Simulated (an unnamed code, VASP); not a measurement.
# PtSe2: VASP beside the unnamed code, part 2 of 2

One calculation is typed for both programs; each brings its own data sets. How far apart do they land? The cell is taken from a series of runs on this material, whose earlier steps may have relaxed, scaled, displaced or heated it; both programs get it as it stands.

VASP 6.6.1 and the unnamed code.

So far: Set-up; VASP: zone-centre phonons, LDA.

## Step 3: unnamed code: zone-centre phonons, LDA

Level of this step: the unnamed code beside VASP: Kohn-Sham DFT, plane waves, LDA (unnamed code).

The unnamed code runs on its PAW soft_1 files.

The same cell, functional (in two slightly different forms), mesh and smearing now go to the unnamed code, which takes its cutoff from its data sets.

File input.yaml:

```yaml
crystal:
  lattice:
    - [3.530137067, 0.0, 0.0]
    - [-1.7650685335, 3.0571883788, 0.0]
    - [0.0, 0.0, 30.46]
  atoms:
    - { symbol: Pt, position: [0.3333333333, 0.6666666667, 0.3282994091] }
    - { symbol: Se, position: [0.6666666667, 0.3333333333, 0.3767134983] }
    - { symbol: Se, position: [0.6666666667, 0.3333333333, 0.2798853198] }
  periodic: [true, true, false]
kpoints:
  mp_grid: { grid: [18, 18, 1] }
hamiltonian:
  xc: lda
  pseudopotentials: { kind: paw, paw: { folder: soft_1 }, xc_functional: pbe }
scf:
  occupations: { method: methfessel_paxton, width: 0.2 }
output:
  eigenvalues: true
phonons:
  method: dfpt
```

Run with:

```bash
$ dft run input.yaml --threads 8 --pin off --max-ram 16384MiB --backend cpu --events-out ev --progress --plain --runs-dir out
```

Numbers of over 12 decimals in the logs are rounded to 6 here.

Output:

```text
Warning: crystal.symmetry: narrowed to the stabiliser of the run's FFT grids — unitary ops 12 → 6. A phonons.method: dfpt run fills in the rows of the dynamical matrix that it does not solve by its symmetry operations, which is exact only for operations that map its FFT grids onto themselves: filled in by any other, the frequencies could depend on the order in which like atoms are typed, or, by more than the grids' own error, on where the crystal sits among the grids' points. Excluded: 6 operations. The run can therefore solve more perturbations, solve them on more k-points, or both, and cost more. [rest of the remark cut]
Engine: dft, aarch64-unknown-linux-gnu
Pseudopotentials: kind: paw
Pseudopotential: Pt, paw, valence charge 18, recommended cutoff 420 eV (normal), soft_1/Pt.paw
Pseudopotential: Se, paw, valence charge 16, recommended cutoff 420 eV (normal), soft_1/Se.paw
Functional definition: SPW92
  exchange = slater_x
  correlation = pw_c
Crystal: 3 atoms, lattice volume = 328.733 Å³
Basis set: ecut = 420 eV, 6371 PW (Γ), exchange–correlation on 48×48×432 points (8 copies of the dense FFT grid, shifted against one another)
Bands: 30, of which v1, the nominal top of the filled ones, is band 25 counted from 1 (24 counted from 0)
Symmetry: 12 space group operations
k-points: 91 of 324 (irreducible under 2 space group operations, time reversal used)
Non-local potential: Pt, projectors of the file, l = 0: 3, l = 1: 2, l = 2: 2, l = 3: 1
Non-local potential: Se, projectors of the file, l = 0: 2, l = 1: 2, l = 2: 3, l = 3: 1
PAW form: soft (Blöchl's): semilocal exchange-correlation on the pseudo side does not see the compensation charge
PAW frozen core: Pt, regenerated for the run's functional, and the local potential with it (the file was generated under x = pbe(κ = 0.804, μ = 0.219515), c = pbe(β = 0.066725))
PAW frozen core: Se, regenerated for the run's functional, and the local potential with it (the file was generated under x = pbe(κ = 0.804, μ = 0.219515), c = pbe(β = 0.066725))
PAW one-centre angular grid: Pt, 590 points (default); XC on 64 Gauss nodes
PAW one-centre angular grid: Se, 590 points (default); XC on 64 Gauss nodes
Initial density: superposition of atomic densities (neutral atoms: chi_scale 0, normalization atom)
Initial wavefunctions: pseudopotential atomic-orbital guess
Functional: x = slater, c = lda
SCF iter   1: F=—  HF=-23013.073533 eV  |F-HF|=—  |Δ(HF+E_count)|=         —  Δρ=2.98e-2  dr2=3.09e0  ethr=3.10e-3  ⟨swp⟩=13.1  Hψ=16718  notcnv=0
preconditioner: auto → LDOS  [metal: Δε(μ)=0.073 eV  Ē_g=9.199 eV  σ=0.200 eV  W_gap=0.29  n_scr=18 (ndim 8)  ℏωp=9.6 eV  f_vac=0.778  D(μ)=2.35/eV (n_scr^D=10)  β→1.0]
SCF iter   2: F=—  HF=-23012.558645 eV  |F-HF|=—  |Δ(HF+E_count)|=   5.15e-1  S|Δr|=    0.00e0  Δρ=9.45e-3  dr2=3.64e-1  ethr=3.10e-3  ⟨swp⟩=3.0  Hψ=7168  notcnv=0  defer=7
SCF iter   3: F=—  HF=-23012.456154 eV  |F-HF|=—  |Δ(HF+E_count)|=   1.02e-1  S|Δr|=    0.00e0  Δρ=4.18e-3  dr2=7.83e-2  ethr=7.28e-4  ⟨swp⟩=3.1  Hψ=6627  notcnv=0  defer=7
SCF iter   4: F=—  HF=-23012.430384 eV  |F-HF|=—  |Δ(HF+E_count)|=   2.58e-2  S|Δr|=    0.00e0  Δρ=1.27e-3  dr2=6.59e-3  ethr=1.57e-4  ⟨swp⟩=4.1  Hψ=7536  notcnv=0  defer=2
SCF iter   5: F=—  HF=-23012.429101 eV  |F-HF|=—  |Δ(HF+E_count)|=   1.28e-3  S|Δr|=    0.00e0  Δρ=1.96e-4  dr2=1.62e-4  ethr=1.32e-5  ⟨swp⟩=2.7  Hψ=4754  notcnv=0  defer=2
SCF iter   6: F=—  HF=-23012.429119 eV  |F-HF|=—  |Δ(HF+E_count)|=   1.86e-5  S|Δr|=    0.00e0  Δρ=7.33e-5  dr2=2.57e-5  ethr=3.25e-7  ⟨swp⟩=3.3  Hψ=5683  notcnv=0  defer=2
SCF iter   7: F=—  HF=-23012.429125 eV  |F-HF|=—  |Δ(HF+E_count)|=   5.71e-6  S|Δr|=    0.00e0  Δρ=7.60e-6  dr2=2.83e-7  ethr=5.14e-8  ⟨swp⟩=3.0  Hψ=4773  notcnv=0  defer=2
SCF iter   8: F=—  HF=-23012.429224 eV  |F-HF|=—  |Δ(HF+E_count)|=   9.94e-5  S|Δr|=    0.00e0  Δρ=1.31e-6  dr2=1.44e-8  ethr=5.66e-10  ⟨swp⟩=3.8  Hψ=6421  notcnv=0  defer=2
SCF iter   9: F=—  HF=-23012.429224 eV  |F-HF|=—  |Δ(HF+E_count)|=   3.00e-8  S|Δr|=    0.00e0  Δρ=4.46e-7  dr2=9.94e-10  ethr=2.87e-11  ⟨swp⟩=3.3  Hψ=5997  notcnv=0  defer=2
SCF iter  10: F=—  HF=-23012.429224 eV  |F-HF|=—  |Δ(HF+E_count)|=   3.28e-9  S|Δr|=    0.00e0  Δρ=1.67e-7  dr2=9.08e-11  ethr=1.99e-12  ⟨swp⟩=3.3  Hψ=6027  notcnv=0  defer=2
SCF iter  11: F=—  HF=-23012.429224 eV  |F-HF|=—  |Δ(HF+E_count)|=   1.29e-9  S|Δr|=    0.00e0  Δρ=5.28e-8  dr2=1.05e-11  ethr=1.00e-12  ⟨swp⟩=15.8  Hψ=20651  notcnv=0
SCF iter  12: F=-23012.429224 eV  HF=-23012.429224 eV  |F-HF|=3.64e-11  |Δ(HF+E_count)|=  4.37e-11  S|Δr|=    0.00e0  Δρ=8.59e-9  dr2=4.66e-13  ethr=1.00e-12  ⟨swp⟩=8.0  Hψ=14374  notcnv=0
SCF 1 converged in 12 iterations: F = -23012.429224 eV  dr2 = 4.66e-13
  greatest PAW one-centre occupation: 1.000 electrons in one spin orbital (limit 2), on the Se atom at site 2 (counted from 0), in its partial waves of l = 2
DFPT response loops at Γ: preconditioner auto → none (partly filled bands, converged f_vac=0.779); β = 0.50; Broyden in place of MSR1
SCF converged after 12 iterations
Stability not checked: this state was not tested for a lower state beside it, because cold or Methfessel-Paxton smearing, or corrected tetrahedra, fill the levels in a way that the test cannot read (fill_not_monotonic; see scf.lower_state_search)
Free energy (F): -23012.429224 eV
Harris-Foulkes:  -23012.429224 eV  (|F-HF|=3.64e-11)
Internal energy: -23012.428205 eV  (E = F + TS)
E sigma→0 (E₀):  -23012.428969 eV
Entropy (-TS):   -0.001019 eV (-0.340 meV/atom)
Fermi energy:    -4.962521 eV
--- Per-component energies (eV) ---
  E_band       = -1867.322459
  E_kinetic    = 819.346760
  E_local      = -136010.382686  (includes V_loc(G=0)·N_el)
  E_nonlocal   = -487.436041
  E_hartree    = 67488.744934
  E_xc         = -399.569299
  E_vxc        = -450.958239  (∫ρ·V_xc dr)
  E_paw        = -13299.963093  (= ΣΔE_a)
  E_vpaw       = -715.382397  (= ΣTr[D̂ρ^β])
  E_aug_tail   = 0.000327  (compensation charges beyond the density's cutoff)
  E_ewald      = 58871.932265
  E_core_change = 4.898628  (= ΣΔE_core)
  E_smearing   = -0.001019  (= −TS)
  E_closure    = -0.000000  (closes the sum)
  Σ components = -23012.429224   (vs F -23012.429224, Δ=0.00e0)
--- Band table (eV; the first three rows and the last of 91) ---
  k-point 0: bands = [... 21 lower, -7.6484, -6.7579, -4.2479, -4.2479, -3.9839, -3.9839, -2.1824, -0.4585, ... 1 higher]
  k-point 1: bands = [... 21 lower, -7.6834, -6.7038, -4.4104, -4.2155, -4.1981, -4.0635, -1.9365 (-1.9365°), -0.3993, ... 1 higher]
  k-point 2: bands = [... 21 lower, -7.7913, -6.5778, -4.7836, -4.6344, -4.2852, -4.1259, -1.4232 (-1.4232°), -0.2399, ... 1 higher]
  k-point 90: bands = [... 21 lower, -8.4810, -7.8266, -7.3955, -5.8377, -4.6304, -3.6211, -0.7095, 1.1444, ... 1 higher]
  ° read free of the cell's end (the report's vacuum.weakly_bound_levels)
--- Phonons (Γ-DFPT): 6 representative perturbations + reference, on 91 of 324 k-points (Σ response iterations 29) ---
  ASR residual: 3.714e-5 → 0.000e0 eV/Å²; symmetrization residual: 1.283e-4 eV/Å²
  The last average, over the group as it would stand without the narrowing to the FFT grids, took up to 4.596e-6 eV/Å² of the zone centre's force constants
  ASR residual per site (eV/Å²): 9.52e-6 3.28e-5 3.71e-5
  Γ frequencies (cm⁻¹): 0.00 0.00 0.00 111.24 111.24 134.08 134.08 143.25 205.66
  non-analytic LO–TO correction: not included (Born effective charges unavailable; polar crystals: no LO–TO splitting at Γ)
```

Run time: 3.3 min. Hardware: 8 threads of Arm Neoverse N1, shared host; peak memory 2.8 GiB.

## Step 4: Side by side

Known differences besides the potentials themselves: the unnamed code cuts the interaction across the vacuum, VASP repeats the sheet without a dipole correction; the data sets hold 50 valence electrons in the unnamed code (on its PAW soft_1 files) and 22 in VASP; the cutoff is 420 eV in the unnamed code and 500 eV in VASP; VASP's log shows a relativistic correction to its local exchange, the unnamed code's none. Total energies have different zeros and are not compared.

The two programs side by side:

```csv
quantity,unnamed code,VASP,difference
optical mode 1 to 2 (cm⁻¹),111.2,113.2,-1.71 %
optical mode 3 to 4 (cm⁻¹),134.1,136.2,-1.55 %
optical mode 5 (cm⁻¹),143.2,146.9,-2.49 %
optical mode 6 (cm⁻¹),205.7,206.8,-0.55 %
```

Modes are paired by rising frequency, not by their patterns, so a pair may set unlike modes beside each other; they are those without the splitting of longitudinal modes. Where the cell holds vacuum, a pressure given here is an average over it and none of the material.

## Step 5: Summary of results

```yaml
r_m_s_difference_of_the_optical_zone_centre_modes_each_program_s_sorted_by_frequency_zone_centre_phonons_lda: 2.3 cm⁻¹
difference_in_optical_mode_5_zone_centre_phonons_lda: -2.5 %
```

In words: The r.m.s. difference of the optical zone-centre modes, each program's sorted by frequency is 2.3 cm⁻¹ (zone-centre phonons, LDA). The data sets hold unlike numbers of valence electrons (50 in the unnamed code and 22 in VASP), so part of the differences may come from the potentials. Among the rows given in per cent, the largest difference of the zone-centre phonons, LDA pair is in optical mode 5, -2.5 %. How closely two codes agree says nothing of how well the functional describes the real material.

[Lines on the potential files, build, host, timing and source positions are cut from VASP's logs without a mark.]

[Logs are printed without paths, hosts, clocks, repeated set-up lines and the standing remarks that a program may print on its own settings, such as how far it seeks lower states.]

[Hosts, paths, dates, database ids (printed as entryN), source tags and the programs' standing remarks are cut or masked in the printed files.]

[VASP runs that did not converge can be left out without a line of their own.]
